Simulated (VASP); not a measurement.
# IrOs (P4/mmm) in VASP: single point with PBEsol

Aim: the single point of IrOs with PBEsol.

Everything below comes from runs of VASP 6.6.1. Logs are shortened: lines on timing, memory, paths and dates and some standing lists are left out, and cuts for length are marked.

## Step 1: The cell of the first run

Symmetry: P4/mmm, No. 123, tetragonal system. The conventional cell has a = 2.702 Å, b = 2.702 Å, c = 3.822 Å, α = 90.00°, β = 90.00°, γ = 90.00°. Ir (site symmetry 4/mmm) has 4 Ir at 2.70 Å and 8 Os at 2.70 Å within 3.6 Å. Os (site symmetry 4/mmm) has 8 Ir at 2.70 Å and 4 Os at 2.70 Å within 3.6 Å.

## Step 2: Single point, PBEsol

INCAR

```
ALGO = Normal
EDIFF = 1E-6
ENCUT = 600
GGA = PS
GGA_COMPAT = False
ISIF = 2
ISMEAR = 1
LASPH = True
LCHARG = False
LREAL = False
LWAVE = False
NBANDS = 25
NELM = 120
PREC = Accurate
SIGMA = 0.05
```

KPOINTS

```
k-points
0
Gamma
  7 7 7
```

POSCAR

```
IrOs
1.0
    3.8218827317      0.0000000000      0.0000000000
    0.0000000000      3.8218827317      0.0000000000
    0.0000000000      0.0000000000      3.8218827317
Ir Os
2 2
Direct
    0.0000000000      0.0000000000      0.0000000000
    0.0000000000      0.5000000000      0.5000000000
    0.5000000000      0.0000000000      0.5000000000
    0.5000000000      0.5000000000      0.0000000000
```

Potentials or basis: VASP PAW PBE potentials, release 64 (Ir, Os).

Command:

```sh
$ cat potpaw_PBE.64/Ir/POTCAR potpaw_PBE.64/Os/POTCAR > POTCAR
$ mpirun -np 1 vasp_std > vasp.out
```

OUTCAR:

```text
EDIFF = 1E-6
   ENCUT = 600
   GGA = PS
   ISIF = 2
   ISMEAR = 1
   LASPH = True
   LREAL = False
   NELM = 120
   PREC = Accurate

 ion  position               nearest neighbor table
   1  0.000  0.000  0.000-   2 2.70   3 2.70   4 2.70   2 2.70   3 2.70   2 2.70   4 2.70   2 2.70
                             3 2.70   4 2.70   3 2.70   4 2.70
   2  0.000  0.500  0.500-   1 2.70   3 2.70   4 2.70   1 2.70   4 2.70   1 2.70   3 2.70   1 2.70
                             3 2.70   4 2.70   4 2.70   3 2.70
   3  0.500  0.000  0.500-   1 2.70   2 2.70   4 2.70   1 2.70   4 2.70   2 2.70   4 2.70   4 2.70
                             1 2.70   2 2.70   1 2.70   2 2.70
   4  0.500  0.500  0.000-   1 2.70   2 2.70   3 2.70   2 2.70   3 2.70   1 2.70   3 2.70   3 2.70
                             1 2.70   2 2.70   2 2.70   1 2.70

  LATTYP: Found a simple cubic cell.
 ALAT       =     3.8218827317

  Lattice vectors:

 A1 = (   3.8218827317,   0.0000000000,   0.0000000000)
 A2 = (   0.0000000000,   3.8218827317,   0.0000000000)
 A3 = (   0.0000000000,   0.0000000000,   3.8218827317)

Analysis of symmetry for initial positions (statically):
=====================================================================
 Subroutine PRICEL returns following result:

  LATTYP: Found a simple tetragonal cell.
 ALAT       =     2.7024791965
 C/A-ratio  =     1.4142135624

  Lattice vectors:

 A1 = (   0.0000000000,   1.9109413658,  -1.9109413658)
 A2 = (   0.0000000000,   1.9109413658,   1.9109413658)
 A3 = (   3.8218827317,   0.0000000000,   0.0000000000)

   2 primitive cells build up your supercell.

 Routine SETGRP: Setting up the symmetry group for a
 simple cubic supercell.

 Subroutine GETGRP returns: Found 16 space group operations
 (whereof 16 operations were pure point group operations)
 out of a pool of 48 trial point group operations.

The static configuration has the point symmetry D_4h.

Analysis of symmetry for dynamics (positions and initial velocities):
=====================================================================
 Subroutine PRICEL returns following result:

  LATTYP: Found a simple tetragonal cell.
 ALAT       =     2.7024791965
 C/A-ratio  =     1.4142135624

  Lattice vectors:

 A1 = (   0.0000000000,   1.9109413658,  -1.9109413658)
 A2 = (   0.0000000000,   1.9109413658,   1.9109413658)
 A3 = (   3.8218827317,   0.0000000000,   0.0000000000)

   2 primitive cells build up your supercell.

 Routine SETGRP: Setting up the symmetry group for a
 simple cubic supercell.

 Subroutine GETGRP returns: Found 16 space group operations
 (whereof 16 operations were pure point group operations)
 out of a pool of 48 trial point group operations.

The dynamic configuration has the point symmetry D_4h.

 Subroutine INISYM returns: Found 16 space group operations
 (whereof 16 operations are pure point group operations),
 and found     2 'primitive' translations

----------------------------------------------------------------------------------------

                                     Primitive cell

  volume of cell :      27.9127

  direct lattice vectors                    reciprocal lattice vectors
     0.000000000  1.910941366 -1.910941366     0.000000000  0.261651147 -0.261651147
     0.000000000  1.910941366  1.910941366     0.000000000  0.261651147  0.261651147
     3.821882732  0.000000000  0.000000000     0.261651147  0.000000000  0.000000000

  length of vectors
     2.702479196  2.702479196  3.821882732     0.370030601  0.370030601  0.261651147

  position of ions in fractional coordinates (direct lattice)
     0.000000000  0.000000000  0.000000000
     0.500000000  0.500000000  0.500000000

  ion indices of the primitive-cell ions
   primitive index   ion index
                 1           1
                 2           3

----------------------------------------------------------------------------------------

 KPOINTS: k-points

Automatic generation of k-mesh.
 Grid dimensions read from file:
 generate k-points for:    7    7    7

 Generating k-lattice:

  Cartesian coordinates                     Fractional coordinates (reciprocal lattice)
     0.037378735  0.000000000  0.000000000     0.142857143  0.000000000  0.000000000
     0.000000000  0.037378735  0.000000000     0.000000000  0.142857143  0.000000000
     0.000000000  0.000000000  0.037378735     0.000000000  0.000000000  0.142857143

  Length of vectors
     0.037378735  0.037378735  0.037378735

  Shift w.r.t. Gamma in fractional coordinates (k-lattice)
     0.000000000  0.000000000  0.000000000

 Subroutine IBZKPT returns following result:
 ===========================================

 Found     40 irreducible k-points:

 Following reciprocal coordinates:
            Coordinates               Weight
  0.000000  0.000000  0.000000      1.000000
  0.142857  0.000000  0.000000      2.000000
  0.000000  0.142857  0.000000      4.000000
  0.285714  0.000000  0.000000      2.000000
  0.000000  0.285714  0.000000      4.000000
  0.428571  0.000000  0.000000      2.000000
[... 16 lines left out ...]
  0.142857  0.142857  0.142857      8.000000
  0.285714  0.142857  0.142857      8.000000
 [... further k-points ...]
   k-points           NKPTS =     40   k-points in BZ     NKDIM =     40   number of bands    NBANDS=     25
   number of dos      NEDOS =    301   number of ions     NIONS =      4
   total plane-waves  NPLWV =  32768
   dimension x,y,z NGX =    32 NGY =   32 NGZ =   32
   dimension x,y,z NGXF=    64 NGYF=   64 NGZF=   64
   ions per type =               2   2
   NGX,Y,Z   is equivalent  to a cutoff of  13.92, 13.92, 13.92 a.u.
   NGXF,Y,Z  is equivalent  to a cutoff of  27.84, 27.84, 27.84 a.u.
 SYSTEM =  unknown system
   PREC   = accura    normal or accurate (medium, high low for compatibility)
   ISTART =      0    job   : 0-new  1-cont  2-samecut
   ICHARG =      2    charge: 1-file 2-atom 10-const
   ISPIN  =      1    spin polarized calculation?
   LNONCOLLINEAR =      F non collinear calculations
   LSORBIT =      F    spin-orbit coupling
   LASPH  =      T    aspherical Exc in radial PAW
   ENCUT  =  600.0 eV  44.10 Ry    6.64 a.u.   7.63  7.63  7.63*2*pi/ulx,y,z
   NELM   =    120;   NELMIN=  2; NELMDL= -5     # of ELM steps
   EDIFF  = 0.1E-05   stopping-criterion for ELM
   LREAL  =      F    real-space projection
   EDIFFG = 0.1E-04   stopping-criterion for IOM
   NSW    =      0    number of steps for IOM
   IBRION =     -1    ionic relax: 0-MD 1-quasi-New 2-CG
   NFREE  =      0    steps in history (QN), initial steepest desc. (CG)
   ISIF   =      2    stress and relaxation
   ISYM   =      2    0-nonsym 1-usesym 2-fastsym
   POTIM  = 0.5000    time-step for ionic-motion
   TEBEG  =    0.0;   TEEND  =   0.0 temperature during run
   PSTRESS=    0.0 pullay stress
   NELECT =      34.0000    total number of electrons
   NUPDOWN=      -1.0000    fix difference up-down
   EMIN   =  10.00;   EMAX   =-10.00  energy-range for DOS
   EFERMI =   0.00;   METHOD = LEGACY
   ISMEAR =     1;   SIGMA  =   0.05  broadening in eV -4-tet -1-fermi 0-gaus
   EFERMI_NEDOS =   21; number of points for ismear=-14 and -15
   IALGO  =     38    algorithm
   IMIX   =      4    mixing-type and parameters
     AMIX     =   0.40;   BMIX     =  1.00
     AMIX_MAG =   1.60;   BMIX_MAG =  1.00
  volume/ion in A,a.u.               =      13.96        94.18
  Fermi-wavevector in a.u.,A,eV,Ry     =   1.387684  2.622342 26.200272  1.925666
  Thomas-Fermi vector in A             =   2.511881
   LORBIT       =      0    0 simple, 1 ext, 2 COOP (PROOUT), +10 PAW based schemes
   GGA     = PS    functional components
   LHFCALC =     F    Hartree Fock is set to
   AEXX    =    0.0000 exact exchange contribution
   IVDW    =     0    specifies the selected vdW correction
   LEPSILON=     F    determine dielectric tensor
   LRPA    =     F    only Hartree local field effects (RPA)
 non-spin polarized calculation
 Methfessel and Paxton  Order N= 1 SIGMA  =   0.05
  energy-cutoff  :      600.00
  volume of cell :       55.83
 maximum number of plane-waves:      1876
 NGX is ok and might be reduce to    32
   NGX = 15   NGY = 15   NGZ = 15

 number of electron      34.0000004 magnetization

 Free energy of the ion-electron system (eV)
  ---------------------------------------------------
  ext. energy  EPLUGINS =         0.00000000
  ---------------------------------------------------
  free energy    TOTEN  =       -43.94623506 eV

  energy without entropy =      -43.94529198  energy(sigma->0) =      -43.94592070

 E-fermi :   9.9410     XC(G=0): -14.1748

 val. band max:        9.9385706372   @ k =   0.0000   0.2857   0.1429
 cond. band min:       9.9451385609   @ k =   0.2857   0.1429   0.1429
 fundamental gap:      0.0065679237
 Fermi energy:         9.9410254720

 k-point     1 :       0.0000    0.0000    0.0000
  band No.  band energies     occupation
      1      -1.2712      2.00000
      2       1.9163      2.00000
      3       1.9630      2.00000
      4       2.0061      2.00000
      5       2.5913      2.00000
      6       2.6001      2.00000
[... 17 lines left out ...]
     24      12.9722      0.00000
     25      21.0519      0.00000

 k-point     2 :       0.1429    0.0000    0.0000
  band No.  band energies     occupation
      1      -0.9581      2.00000
      2       2.1001      2.00000
      3       2.1526      2.00000
      4       2.2623      2.00000
      5       2.7283      2.00000
      6       2.8214      2.00000
[... 17 lines left out ...]
     24      14.3292      0.00000
     25      19.6220      0.00000

 k-point     3 :       0.0000    0.1429    0.0000
  band No.  band energies     occupation
      1      -0.9582      2.00000
      2       2.0817      2.00000
      3       2.2086      2.00000
      4       2.2233      2.00000
      5       2.7397      2.00000
      6       2.8119      2.00000
[... 552 lines left out ...]
 k-point    23 :       0.1429    0.1429    0.1429
  band No.  band energies     occupation
      1      -0.3775      2.00000
      2       2.4682      2.00000
      3       2.5170      2.00000
      4       2.5649      2.00000
      5       3.1909      2.00000
      6       3.2019      2.00000
[... 17 lines left out ...]
     24      14.5480      0.00000
     25      19.5590      0.00000

 k-point    24 :       0.2857    0.1429    0.1429
  band No.  band energies     occupation
      1       0.4185      2.00000
      2       2.7608      2.00000
      3       2.9641      2.00000
      4       3.0949      2.00000
      5       3.5857      2.00000
      6       3.8174      2.00000
[... 17 lines left out ...]
     24      16.0488      0.00000
     25      18.2027      0.00000

 [... further k-points ...]

------------------------ aborting loop because EDIFF is reached ----------------------------------------

  FORCE on cell =-STRESS in cart. coord.  units (eV):
  Direction    XX          YY          ZZ          XY          YZ          ZX
  --------------------------------------------------------------------------------------
  -------------------------------------------------------------------------------------
  Total        1.1661228     -0.1012213     -0.1012213      0.0000000      0.0000000      0.0000000
  in kB       33.4674632     -2.9050287     -2.9050287      0.0000000      0.0000000      0.0000000
  external PRESSURE =       9.2191353 kB  Pullay stress =       0.0000000 kB

 VOLUME and BASIS-vectors are now :
 -----------------------------------------------------------------------------
  energy-cutoff  :      600.00
  volume of cell :       55.83
      direct lattice vectors                 reciprocal lattice vectors
     3.821882732  0.000000000  0.000000000     0.261651147  0.000000000  0.000000000
     0.000000000  3.821882732  0.000000000     0.000000000  0.261651147  0.000000000
     0.000000000  0.000000000  3.821882732     0.000000000  0.000000000  0.261651147

 POSITION                                       TOTAL-FORCE (eV/Angst)
 -----------------------------------------------------------------------------------
      0.00000      0.00000      0.00000         0.000000     -0.000000      0.000000
      0.00000      1.91094      1.91094         0.000000     -0.000000      0.000000
      1.91094      0.00000      1.91094        -0.000000     -0.000000     -0.000000
      1.91094      1.91094      0.00000        -0.000000      0.000000      0.000000
 -----------------------------------------------------------------------------------
    total drift:                                0.000000     -0.000000     -0.000000

  FREE ENERGIE OF THE ION-ELECTRON SYSTEM (eV)
  ---------------------------------------------------
  free  energy   TOTEN  =       -43.9462350552 eV

  energy  without entropy=      -43.9452919752  energy(sigma->0) =      -43.94592070
```

It took 48 s on 1 thread of Intel Xeon 8481C, shared host; peak memory 0.22 GiB.

Results:

| Quantity | Value |
| --- | --- |
| Free energy | -43.9462 eV |
| Pressure | 0.9 GPa |
| Band gap on the k mesh | zero (bands 17 and 18 overlap by 3.08 eV) |

Stress tensor (GPa, compression positive):
```
 3.35  0.00  0.00
 0.00 -0.29  0.00
 0.00  0.00 -0.29
```

Levels at points of the mesh, in eV from the Fermi level:
```csv
k point,band 15,band 16,band 17,band 18,band 19,band 20
"(0.00, 0.00, 0.00)",1.75,1.89,1.89,1.90,1.93,2.25
```

Caveat: the PAW data sets were made with another functional, which shifts forces and pressure a little; spin-orbit coupling is left out, which moves the levels of the heavy elements.
